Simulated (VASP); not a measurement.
# LaS (zincblende type) (F-43m) in VASP: a series of runs

LaS (zincblende type) is run at these levels: PBEsol; tasks: single point, relaxation of cell and atoms.

All numbers are computed with VASP 6.6.1; they aren't measurements. Logs are shortened: lines on timing, memory, paths and dates and some standing lists are left out, and cuts for length are marked.

## Step 1: The cell of the first run

It takes space group F-43m (No. 216, cubic). The conventional cell has a = 6.540 Å, b = 6.540 Å, c = 6.540 Å, α = 90.00°, β = 90.00°, γ = 90.00°. Within 3.7 Å of La (site symmetry -43m) lie 4 S at 2.83 Å. Within 3.7 Å of S (site symmetry -43m) lie 4 La at 2.83 Å.

## Step 2: Single point, PBEsol

INCAR

```
  PREC = Accurate
  ENCUT = 520
  EDIFF = 1E-6
  ISMEAR = -1
  SIGMA = 0.05
  LREAL = False
  LASPH = True
  NELM = 100
  ALGO = Normal
  ISIF = 2
  LWAVE = False
  LCHARG = False
  GGA = PS
  NBANDS = 16
```

KPOINTS

```
regular mesh
0
Gamma
  11 11 11
```

POSCAR

```
LaS
1.0
    0.0000000000      3.2697530635      3.2697530635
    3.2697530635      0.0000000000      3.2697530635
    3.2697530635      3.2697530635      0.0000000000
La S
1 1
Direct
    0.0000000000      0.0000000000      0.0000000000
    0.2500000000      0.2500000000      0.2500000000
```

Potentials or basis: VASP PAW PBE potentials, release 64 (La, S).

The run is started by

```
cat potpaw_PBE.64/La/POTCAR potpaw_PBE.64/S/POTCAR > POTCAR
mpirun -np 1 vasp_std > vasp.out
```

OUTCAR:

```text
PREC = Accurate
   ENCUT = 520
   EDIFF = 1E-6
   ISMEAR = -1
   LREAL = False
   LASPH = True
   NELM = 100
   ISIF = 2
   GGA = PS

 ion  position               nearest neighbor table
   1  0.000  0.000  0.000-   2 2.83   2 2.83   2 2.83   2 2.83
   2  0.250  0.250  0.250-   1 2.83   1 2.83   1 2.83   1 2.83

  LATTYP: Found a face centered cubic cell.
 ALAT       =     6.5395061270

  Lattice vectors:

 A1 = (   0.0000000000,   3.2697530635,   3.2697530635)
 A2 = (   3.2697530635,   0.0000000000,   3.2697530635)
 A3 = (   3.2697530635,   3.2697530635,   0.0000000000)

Analysis of symmetry for initial positions (statically):
=====================================================================
 Subroutine PRICEL returns:
 Original cell was already a primitive cell.

 Routine SETGRP: Setting up the symmetry group for a
 face centered cubic supercell.

 Subroutine GETGRP returns: Found 24 space group operations
 (whereof 24 operations were pure point group operations)
 out of a pool of 48 trial point group operations.

The static configuration has the point symmetry T_d .

Analysis of symmetry for dynamics (positions and initial velocities):
=====================================================================
 Subroutine PRICEL returns:
 Original cell was already a primitive cell.

 Routine SETGRP: Setting up the symmetry group for a
 face centered cubic supercell.

 Subroutine GETGRP returns: Found 24 space group operations
 (whereof 24 operations were pure point group operations)
 out of a pool of 48 trial point group operations.

The dynamic configuration has the point symmetry T_d .

 Subroutine INISYM returns: Found 24 space group operations
 (whereof 24 operations are pure point group operations),
 and found     1 'primitive' translations

----------------------------------------------------------------------------------------

                                     Primitive cell

  volume of cell :      69.9157

  direct lattice vectors                    reciprocal lattice vectors
     0.000000000  3.269753064  3.269753064    -0.152916746  0.152916746  0.152916746
     3.269753064  0.000000000  3.269753064     0.152916746 -0.152916746  0.152916746
     3.269753064  3.269753064  0.000000000     0.152916746  0.152916746 -0.152916746

  length of vectors
     4.624129128  4.624129128  4.624129128     0.264859574  0.264859574  0.264859574

  position of ions in fractional coordinates (direct lattice)
     0.000000000  0.000000000  0.000000000
     0.250000000  0.250000000  0.250000000

  ion indices of the primitive-cell ions
   primitive index   ion index
                 1           1
                 2           2

----------------------------------------------------------------------------------------

 KPOINTS: regular mesh

Automatic generation of k-mesh.
 Grid dimensions read from file:
 generate k-points for:   11   11   11

 Generating k-lattice:

  Cartesian coordinates                     Fractional coordinates (reciprocal lattice)
    -0.013901522  0.013901522  0.013901522     0.090909091  0.000000000  0.000000000
     0.013901522 -0.013901522  0.013901522     0.000000000  0.090909091  0.000000000
     0.013901522  0.013901522 -0.013901522     0.000000000  0.000000000  0.090909091

  Length of vectors
     0.024078143  0.024078143  0.024078143

  Shift w.r.t. Gamma in fractional coordinates (k-lattice)
     0.000000000  0.000000000  0.000000000

 Subroutine IBZKPT returns following result:
 ===========================================

 Found     56 irreducible k-points:

 Following reciprocal coordinates:
            Coordinates               Weight
  0.000000  0.000000  0.000000      1.000000
  0.090909  0.000000  0.000000      8.000000
  0.181818  0.000000  0.000000      8.000000
  0.272727  0.000000  0.000000      8.000000
  0.363636  0.000000  0.000000      8.000000
  0.454545  0.000000  0.000000      8.000000
[... 16 lines left out ...]
 -0.272727  0.181818  0.000000     24.000000
 -0.181818  0.181818  0.000000     12.000000
 [... further k-points ...]
   k-points           NKPTS =     56   k-points in BZ     NKDIM =     56   number of bands    NBANDS=     16
   number of dos      NEDOS =    301   number of ions     NIONS =      2
   total plane-waves  NPLWV =  46656
   dimension x,y,z NGX =    36 NGY =   36 NGZ =   36
   dimension x,y,z NGXF=    72 NGYF=   72 NGZF=   72
   ions per type =               1   1
   NGX,Y,Z   is equivalent  to a cutoff of  12.94, 12.94, 12.94 a.u.
   NGXF,Y,Z  is equivalent  to a cutoff of  25.89, 25.89, 25.89 a.u.
 SYSTEM =  unknown system
   PREC   = accura    normal or accurate (medium, high low for compatibility)
   ISTART =      0    job   : 0-new  1-cont  2-samecut
   ICHARG =      2    charge: 1-file 2-atom 10-const
   ISPIN  =      1    spin polarized calculation?
   LNONCOLLINEAR =      F non collinear calculations
   LSORBIT =      F    spin-orbit coupling
   LASPH  =      T    aspherical Exc in radial PAW
   ENCUT  =  520.0 eV  38.22 Ry    6.18 a.u.   8.60  8.60  8.60*2*pi/ulx,y,z
   NELM   =    100;   NELMIN=  2; NELMDL= -5     # of ELM steps
   EDIFF  = 0.1E-05   stopping-criterion for ELM
   LREAL  =      F    real-space projection
[... 7 lines left out ...]
   TEBEG  =    0.0;   TEEND  =   0.0 temperature during run
   PSTRESS=    0.0 pullay stress
   NELECT =      17.0000    total number of electrons
   NUPDOWN=      -1.0000    fix difference up-down
   EMIN   =  10.00;   EMAX   =-10.00  energy-range for DOS
   EFERMI =   0.00;   METHOD = LEGACY
   ISMEAR =    -1;   SIGMA  =   0.05  broadening in eV -4-tet -1-fermi 0-gaus
   EFERMI_NEDOS =   21; number of points for ismear=-14 and -15
   IALGO  =     38    algorithm
   IMIX   =      4    mixing-type and parameters
     AMIX     =   0.40;   BMIX     =  1.00
     AMIX_MAG =   1.60;   BMIX_MAG =  1.00
  volume/ion in A,a.u.               =      34.96       235.91
  Fermi-wavevector in a.u.,A,eV,Ry     =   1.021801  1.930923 14.205525  1.044077
  Thomas-Fermi vector in A             =   2.155445
   LORBIT       =      0    0 simple, 1 ext, 2 COOP (PROOUT), +10 PAW based schemes
   GGA     = PS    functional components
   LHFCALC =     F    Hartree Fock is set to
   AEXX    =    0.0000 exact exchange contribution
   IVDW    =     0    specifies the selected vdW correction
   LEPSILON=     F    determine dielectric tensor
   LRPA    =     F    only Hartree local field effects (RPA)
 non-spin polarized calculation
  energy-cutoff  :      520.00
  volume of cell :       69.92
 maximum number of plane-waves:      1900
   NGX = 17   NGY = 17   NGZ = 17

 number of electron      17.0000000 magnetization

 Free energy of the ion-electron system (eV)
  ---------------------------------------------------
  ext. energy  EPLUGINS =         0.00000000
  ---------------------------------------------------
  free energy    TOTEN  =       -12.92762451 eV

  energy without entropy =      -12.91113625  energy(sigma->0) =      -12.91938038

 E-fermi :   5.6914     XC(G=0):  -8.6099

 val. band max:        5.6648414348   @ k =   0.1818   0.0000   0.0000
 cond. band min:       5.7043902991   @ k =   0.4545   0.2727   0.0909
 fundamental gap:      0.0395488643
 Fermi energy:         5.6913632942

 k-point     1 :       0.0000    0.0000    0.0000
  band No.  band energies     occupation
      1     -27.8661      2.00000
      2     -11.5185      2.00000
      3     -11.5185      2.00000
      4     -11.5185      2.00000
      5      -7.8429      2.00000
      6       1.2320      2.00000
[... 8 lines left out ...]
     15       7.0912      0.00000
     16       7.0912      0.00000

 k-point     2 :       0.0909    0.0000    0.0000
  band No.  band energies     occupation
      1     -27.8645      2.00000
      2     -11.5662      2.00000
      3     -11.5223      2.00000
      4     -11.5223      2.00000
      5      -7.7873      2.00000
      6       1.2046      2.00000
[... 8 lines left out ...]
     15       7.0918      0.00000
     16       7.1575      0.00000

 k-point     3 :       0.1818    0.0000    0.0000
  band No.  band energies     occupation
      1     -27.8603      2.00000
      2     -11.6871      2.00000
      3     -11.5323      2.00000
      4     -11.5323      2.00000
      5      -7.6475      2.00000
      6       1.1748      2.00000
[... 8 lines left out ...]
     15       7.0933      0.00000
     16       7.2370      0.00000

 k-point     4 :       0.2727    0.0000    0.0000
  band No.  band energies     occupation
      1     -27.8547      2.00000
      2     -11.8328      2.00000
      3     -11.5453      2.00000
      4     -11.5453      2.00000
      5      -7.4820      2.00000
      6       1.2216      2.00000
[... 8 lines left out ...]
     15       7.0954      0.00000
     16       7.3145      0.00000

 k-point     5 :       0.3636    0.0000    0.0000
  band No.  band energies     occupation
      1     -27.8496      2.00000
      2     -11.9565      2.00000
      3     -11.5572      2.00000
      4     -11.5572      2.00000
      5      -7.3457      2.00000
      6       1.3508      2.00000
[... 8 lines left out ...]
     15       7.0972      0.00000
     16       7.4234      0.00000

 k-point     6 :       0.4545    0.0000    0.0000
  band No.  band energies     occupation
      1     -27.8465      2.00000
      2     -12.0261      2.00000
      3     -11.5642      2.00000
      4     -11.5642      2.00000
      5      -7.2712      2.00000
      6       1.4732      2.00000
[... 8 lines left out ...]
     15       7.0984      0.00000
     16       7.5583      0.00000
[... 267 lines left out ...]
 k-point    21 :      -0.4545    0.1818    0.0000
  band No.  band energies     occupation
      1     -27.8437      2.00000
      2     -12.0261      2.00000
      3     -11.6357      2.00000
      4     -11.5830      2.00000
      5      -7.1769      2.00000
      6       1.3723      2.00000
[... 8 lines left out ...]
     15       7.1186      0.00000
     16       7.2256      0.00000

 k-point    22 :      -0.3636    0.1818    0.0000
  band No.  band energies     occupation
      1     -27.8447      2.00000
      2     -12.0045      2.00000
      3     -11.6404      2.00000
      4     -11.5725      2.00000
      5      -7.2018      2.00000
      6       1.4420      2.00000
[... 8 lines left out ...]
     15       7.1234      0.00000
     16       7.3155      0.00000

 k-point    23 :      -0.2727    0.1818    0.0000
  band No.  band energies     occupation
      1     -27.8481      2.00000
      2     -11.9372      2.00000
      3     -11.6268      2.00000
      4     -11.5577      2.00000
      5      -7.2901      2.00000
      6       1.3192      2.00000
[... 8 lines left out ...]
     15       7.1263      0.00000
     16       7.2016      0.00000

 k-point    24 :      -0.1818    0.1818    0.0000
  band No.  band energies     occupation
      1     -27.8528      2.00000
      2     -11.8442      2.00000
      3     -11.5961      2.00000
      4     -11.5432      2.00000
      5      -7.4211      2.00000
      6       1.1908      2.00000
[... 8 lines left out ...]
     15       7.1186      0.00000
     16       7.1670      0.00000

 [... further k-points ...]

------------------------ aborting loop because EDIFF is reached ----------------------------------------

  FORCE on cell =-STRESS in cart. coord.  units (eV):
  Direction    XX          YY          ZZ          XY          YZ          ZX
  --------------------------------------------------------------------------------------
  -------------------------------------------------------------------------------------
  Total       -1.0742772     -1.0742772     -1.0742772      0.0000000      0.0000000      0.0000000
  in kB      -24.6179608    -24.6179608    -24.6179608      0.0000000      0.0000000      0.0000000
  external PRESSURE =     -24.6179608 kB  Pullay stress =       0.0000000 kB

 VOLUME and BASIS-vectors are now :
 -----------------------------------------------------------------------------
  energy-cutoff  :      520.00
  volume of cell :       69.92
      direct lattice vectors                 reciprocal lattice vectors
     0.000000000  3.269753064  3.269753064    -0.152916746  0.152916746  0.152916746
     3.269753064  0.000000000  3.269753064     0.152916746 -0.152916746  0.152916746
     3.269753064  3.269753064  0.000000000     0.152916746  0.152916746 -0.152916746

 POSITION                                       TOTAL-FORCE (eV/Angst)
 -----------------------------------------------------------------------------------
      0.00000      0.00000      0.00000         0.000000      0.000000      0.000000
      1.63488      1.63488      1.63488        -0.000000     -0.000000     -0.000000
 -----------------------------------------------------------------------------------
    total drift:                                0.000000      0.000000      0.000000

  FREE ENERGIE OF THE ION-ELECTRON SYSTEM (eV)
  ---------------------------------------------------
  free  energy   TOTEN  =       -12.9276245086 eV

  energy  without entropy=      -12.9111362523  energy(sigma->0) =      -12.91938038
```

Run time: 49 s. Hardware: 1 thread of Intel Xeon 8481C, shared host; peak memory 0.26 GiB.

Results:

| Item | Value |
| --- | --- |
| Free energy | -12.9276 eV |
| Pressure | -2.5 GPa |
| Band gap on the k mesh | zero (an odd number of electrons rules out a gap without spin polarisation) |

Levels at points of the mesh, in eV from the Fermi level:
| k point | band 6 | band 7 | band 8 | band 9 | band 10 | band 11 | band 12 | band 13 |
| --- | --- | --- | --- | --- | --- | --- | --- | --- |
| (0.00, 0.00, 0.00) | -4.46 | -4.46 | -4.46 | -0.62 | 1.18 | 1.18 | 1.18 | 1.32 |

Caveat: the PAW data sets were made with another functional, which shifts forces and pressure a little; spin-orbit coupling is left out, which moves the levels of the heavy elements; an odd number of electrons without spin polarisation forces a metal; a magnetic or distorted state may lie lower.

## Step 3: Single point, PBEsol

INCAR

```
PREC     = Accurate       # precision mode
ENCUT    = 520            # plane-wave cutoff, eV
EDIFF    = 1E-6           # SCF threshold, eV
ISMEAR   = -1             # smearing method
SIGMA    = 0.05           # smearing width, eV
LREAL    = F              # projectors in reciprocal space
LASPH    = T              # aspherical terms in the spheres
NELM     = 60             # most SCF steps
ALGO     = Normal         # electronic algorithm
ISIF     = 2              # what is computed and relaxed
LWAVE    = F              # write WAVECAR
LCHARG   = F              # write CHGCAR
GGA      = PS             # functional
NBANDS   = 16             # bands
```

KPOINTS is that of step 2.

POSCAR

```
LaS
1.0
    0.0000000000      3.2711150201      3.2711150201
    3.2711150201      0.0000000000      3.2711150201
    3.2711150201      3.2711150201      0.0000000000
La S
1 1
Direct
    0.0000000000      0.0000000000      0.0000000000
    0.2500000000      0.2500000000      0.2500000000
```

Potentials or basis: VASP PAW PBE potentials, release 64 (La, S).

The run is started by

```
cat potpaw_PBE.64/La/POTCAR potpaw_PBE.64/S/POTCAR > POTCAR
mpirun -np 1 vasp_std > vasp.out
```

Wall time 48 s (1 thread of Intel Xeon 8481C, shared host); peak memory 0.26 GiB.

The run converged. Its results:

```
Free energy            : -12.9263 eV
Pressure               : -2.5 GPa
Band gap on the k mesh : zero (an odd number of electrons rules out a gap without spin polarisation)
```

Levels at points of the mesh, in eV from the Fermi level:
```tsv
k point	band 5	band 6	band 7	band 8	band 9	band 10	band 11	band 12	band 13	band 14
(0.00, 0.00, 0.00)	-13.53	-4.46	-4.46	-4.46	-0.62	1.18	1.18	1.18	1.32	1.39
```

Caveat: the PAW data sets were made with another functional, which shifts forces and pressure a little; spin-orbit coupling is left out, which moves the levels of the heavy elements; an odd number of electrons without spin polarisation forces a metal; a magnetic or distorted state may lie lower.

## Step 4: Relaxation of cell and atoms, PBEsol, target pressure -2.4 GPa, at which the enthalpy is minimised

This run uses another cell than the first one, of 30.51 Å³/atom.

INCAR

```
PREC     = Accurate       # precision mode
ENCUT    = 600            # plane-wave cutoff, eV
EDIFF    = 1E-6           # SCF threshold, eV
ISMEAR   = -1             # smearing method
SIGMA    = 0.05           # smearing width, eV
LREAL    = F              # projectors in reciprocal space
LASPH    = T              # aspherical terms in the spheres
NELM     = 60             # most SCF steps
ALGO     = Normal         # electronic algorithm
ISIF     = 3              # what is computed and relaxed
LWAVE    = F              # write WAVECAR
LCHARG   = F              # write CHGCAR
GGA      = PS             # functional
IBRION   = 2              # ionic algorithm
NSW      = 60             # ionic steps
EDIFFG   = -0.005         # ionic threshold
PSTRESS  = -24.0
```

KPOINTS

```
Automatic mesh
0
Gamma
  11 11 11
```

POSCAR

```
LaS
1.0
    0.0000000000      3.1248438555      3.1248438555
    3.1248438555      0.0000000000      3.1248438555
    3.1248438555      3.1248438555      0.0000000000
La S
1 1
Direct
    0.0000000000      0.0000000000      0.0000000000
    0.2500000000      0.2500000000      0.2500000000
```

The run is started by

```
cat potpaw_PBE.64/La/POTCAR potpaw_PBE.64/S/POTCAR > POTCAR
mpirun -np 1 vasp_std > vasp.out
```

It took 1.7 min on 1 thread of Intel Xeon 8481C, shared host; peak memory 0.26 GiB.

The run converged. Its results:

* Free energy: -12.9290 eV
* Relaxed volume: 34.91 Å³/atom
* Relaxed cell: a = 4.622 Å, b = 4.622 Å, c = 4.622 Å, α = 60.00°, β = 60.00°, γ = 60.00°
* Space group after relaxing (to 0.1 Å): F-43m (No. 216)
* Energy change on relaxing (the run minimises the enthalpy): -30.0 meV/atom
* Ionic steps: 3
* Pressure after relaxing: -2.4 GPa
* Band gap on the k mesh: zero (an odd number of electrons rules out a gap without spin polarisation)

Step by step:
```csv
step,energy change (eV),largest force (eV/Å),pressure (GPa),volume (Å³)
1,0.0000,0.0000,5.45,61.03
2,0.0704,0.0000,-5.16,75.21
3,-0.0599,0.0000,-2.39,69.81
```

Final structure:
```
La S
1.0
     0.00000    3.26816    3.26816
     3.26816    0.00000    3.26816
     3.26816    3.26816    0.00000
La S
1 1
Direct
  0.00000 0.00000 0.00000
  0.25000 0.25000 0.25000
```

Levels at points of the mesh, in eV from the Fermi level:
```
           k point  band 5  band 6  band 7  band 8  band 9  band 10  band 11  band 12
(0.00, 0.00, 0.00)  -13.54   -4.46   -4.46   -4.46   -0.62     1.19     1.19     1.19
```

Caveat: the cell is relaxed towards a set pressure, so the run minimises the enthalpy, not the energy; the PAW data sets were made with another functional, which shifts forces and pressure a little; spin-orbit coupling is left out, which moves the levels of the heavy elements; an odd number of electrons without spin polarisation forces a metal; a magnetic or distorted state may lie lower.

## Step 5: The runs side by side

```tsv
task	cell	cutoff (eV)	gap on the mesh (eV)	pressure (GPa)
single point	a = 4.624 Å, angles 60.0°, 2 atoms	520	none	-2.5
single point	a = 4.626 Å, angles 60.0°, 2 atoms	520	none	-2.5
relaxation of cell and atoms	relaxed to -2.4 GPa from a = 4.419 Å, angles 60.0°, 2 atoms	600	none	-2.4
```

Alike in all rows: level PBEsol; potentials or basis VASP PAW PBE potentials, release 64 (La, S); no spin polarisation; k mesh 11 × 11 × 11; smearing fermi-dirac 0.05 eV.

Caveats: the PAW data sets were made with another functional, which shifts forces and pressure a little; spin-orbit coupling is left out, which moves the levels of the heavy elements; an odd number of electrons without spin polarisation forces a metal; a magnetic or distorted state may lie lower; the cell is relaxed towards a set pressure, so the run minimises the enthalpy, not the energy (at least some runs).

Absolute energies hang on the potentials; compare differences alone.

The gap in the log of VASP goes by the Fermi energy; the results here count the filled bands.